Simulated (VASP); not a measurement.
```
CELL_PARAMETERS angstrom
     10.93707     0.00000     0.00000
      0.00000    10.93707     0.00000
      0.00000     0.00000    10.93707
ATOMIC_POSITIONS crystal
  Si 0.50000 0.00000 0.00000
  Si 0.62500 0.12500 0.12500
  Si 0.75000 0.25000 0.00000
  Si 0.87500 0.37500 0.12500
  Si 0.75000 0.00000 0.25000
  Si 0.87500 0.12500 0.37500
  Si 0.00000 0.00000 0.00000
  Si 0.12500 0.12500 0.12500
  Si 0.25000 0.25000 0.00000
  Si 0.37500 0.37500 0.12500
  Si 0.50000 0.50000 0.00000
  Si 0.62500 0.62500 0.12500
  Si 0.75000 0.75000 0.00000
  Si 0.87500 0.87500 0.12500
  Si 0.25000 0.00000 0.25000
  Si 0.37500 0.12500 0.37500
  Si 0.50000 0.25000 0.25000
  Si 0.62543 0.37930 0.37866
  Si 0.75000 0.50000 0.25000
  Si 0.87500 0.62500 0.37500
  Si 0.50000 0.00000 0.50000
  Si 0.62500 0.12500 0.62500
  Si 0.75000 0.25000 0.50000
  Si 0.87500 0.37500 0.62500
  Si 0.75000 0.00000 0.75000
  Si 0.87500 0.12500 0.87500
  Si 0.00000 0.50000 0.00000
  Si 0.12500 0.62500 0.12500
  Si 0.25000 0.75000 0.00000
  Si 0.37500 0.87500 0.12500
  Si 0.00000 0.25000 0.25000
  Si 0.12500 0.37500 0.37500
  Si 0.25000 0.50000 0.25000
  Si 0.37597 0.62676 0.37537
  Si 0.50000 0.75000 0.25000
  Si 0.62500 0.87500 0.37500
  Si 0.00000 0.00000 0.50000
  Si 0.12500 0.12500 0.62500
  Si 0.25000 0.25000 0.50000
  Si 0.37612 0.37931 0.62652
  Si 0.62281 0.62123 0.62660
  Si 0.75000 0.75000 0.50000
  Si 0.87500 0.87500 0.62500
  Si 0.25000 0.00000 0.75000
  Si 0.37500 0.12500 0.87500
  Si 0.50000 0.25000 0.75000
  Si 0.62500 0.37500 0.87500
  Si 0.75000 0.50000 0.75000
  Si 0.87500 0.62500 0.87500
  Si 0.00000 0.75000 0.25000
  Si 0.12500 0.87500 0.37500
  Si 0.00000 0.50000 0.50000
  Si 0.12500 0.62500 0.62500
  Si 0.25000 0.75000 0.50000
  Si 0.37500 0.87500 0.62500
  Si 0.00000 0.25000 0.75000
  Si 0.12500 0.37500 0.87500
  Si 0.25000 0.50000 0.75000
  Si 0.37500 0.62500 0.87500
  Si 0.50000 0.75000 0.75000
  Si 0.62500 0.87500 0.87500
  Si 0.00000 0.75000 0.75000
  Si 0.12500 0.87500 0.87500
  Sn 0.49951 0.49746 0.50355
```
Cell charge +2.

The numbers are results of PBE GGA, VASP's PBE PAW potentials (set 64) (plane waves; VASP), not measurements. Run with PREC = Normal, LREAL = Auto, ISYM = 0, NELECT = 254.0, EDIFF = 1E-5, 400 eV cut-off, 1×1×1 Γ-centred mesh, Gaussian smearing of 0.050 eV, potentials Si Sn.

The cell is charged, with a uniform compensating background. The supercell is sampled at Γ alone, which is coarse: total energies, pressure and levels can be off, energies of defects by several tenths of an eV.

### Question
The ions are relaxed. Predict the relaxed structure.

### Answer

```
CELL_PARAMETERS angstrom
     10.93707     0.00000     0.00000
      0.00000    10.93707     0.00000
      0.00000     0.00000    10.93707
ATOMIC_POSITIONS crystal
  Si 0.49909 0.99944 0.99966
  Si 0.62618 0.12442 0.12469
  Si 0.74963 0.24928 0.99945
  Si 0.87695 0.37529 0.12452
  Si 0.74965 0.99921 0.24958
  Si 0.87710 0.12429 0.37535
  Si 0.99944 0.99945 0.99949
  Si 0.12570 0.12573 0.12571
  Si 0.24940 0.24941 0.99977
  Si 0.37576 0.37568 0.12542
  Si 0.49956 0.49954 0.99957
  Si 0.62542 0.62546 0.12537
  Si 0.74950 0.74952 0.99972
  Si 0.87559 0.87563 0.12561
  Si 0.24940 0.99984 0.24954
  Si 0.37576 0.12550 0.37572
  Si 0.49921 0.24699 0.24700
  Si 0.63542 0.36673 0.36676
  Si 0.75218 0.49946 0.24666
  Si 0.87587 0.62535 0.37562
  Si 0.49955 0.99954 0.49956
  Si 0.62533 0.12552 0.62533
  Si 0.75231 0.24656 0.49935
  Si 0.87601 0.37545 0.62534
  Si 0.74931 0.99981 0.74947
  Si 0.87556 0.12557 0.87562
  Si 0.99925 0.49914 0.99974
  Si 0.12438 0.62620 0.12464
  Si 0.24930 0.74975 0.99948
  Si 0.37529 0.87719 0.12449
  Si 0.99968 0.24937 0.24942
  Si 0.12539 0.37571 0.37565
  Si 0.24688 0.49913 0.24686
  Si 0.36650 0.63548 0.36654
  Si 0.49939 0.75227 0.24652
  Si 0.62531 0.87580 0.37564
  Si 0.99925 0.99937 0.49920
  Si 0.12441 0.12441 0.62619
  Si 0.24673 0.24683 0.49913
  Si 0.36598 0.36643 0.63599
  Si 0.63577 0.63570 0.63631
  Si 0.75165 0.75162 0.49931
  Si 0.87686 0.87705 0.62629
  Si 0.24940 0.99924 0.74968
  Si 0.37532 0.12420 0.87725
  Si 0.49924 0.24642 0.75245
  Si 0.62535 0.37534 0.87607
  Si 0.75202 0.49890 0.75214
  Si 0.87713 0.62626 0.87715
  Si 0.99920 0.74974 0.24956
  Si 0.12423 0.87724 0.37539
  Si 0.99953 0.49954 0.49957
  Si 0.12533 0.62552 0.62537
  Si 0.24645 0.75241 0.49934
  Si 0.37556 0.87593 0.62533
  Si 0.99926 0.24937 0.74974
  Si 0.12404 0.37534 0.87740
  Si 0.24614 0.49953 0.75265
  Si 0.37542 0.62545 0.87617
  Si 0.49902 0.75203 0.75217
  Si 0.62628 0.87723 0.87722
  Si 0.99963 0.74951 0.74947
  Si 0.12557 0.87560 0.87559
  Sn 0.49882 0.49913 0.49972
```
Cell charge +2.

### Question
How much energy does the relaxation gain?

### Answer
The energy (σ→0) changes by -20.4 meV/atom, in 12 ionic steps.

The cell is a supercell with a defect, built from Si (diamond): Sn_Si, charge +2. The run is not spin-polarised, so no state with unpaired spins was tried.
